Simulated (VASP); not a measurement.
Given:

```
CELL_PARAMETERS angstrom
      3.37707     0.00000     0.00000
     -1.68853     2.92463     0.00000
      0.00000     0.00000     4.09568
ATOMIC_POSITIONS crystal
  B  0.00000 0.00000 0.00000
  B  0.00000 0.00000 0.50000
  Rh 0.66667 0.33333 0.75000
  Rh 0.33333 0.66667 0.25000
```

Calculation: PBE GGA, VASP's PBE PAW potentials (set 64) (plane waves; VASP 6.6.1). Run with 520 eV cut-off, 9×9×7 Γ-centred mesh, first-order Methfessel-Paxton smearing of 0.10 eV, potentials B Rh_pv.

Task: Give the stress tensor in GPa (positive for a compressed cell).

Result: 
```
3.16  0.00  0.00
0.00  3.16  0.00
0.00  0.00  3.91
```
The pressure is its mean diagonal, 3.41 GPa.

The structure comes from a computed database's BRh entry (P6_3/mmc); how it stands against other phases isn't given here. The cell was not relaxed at this level.
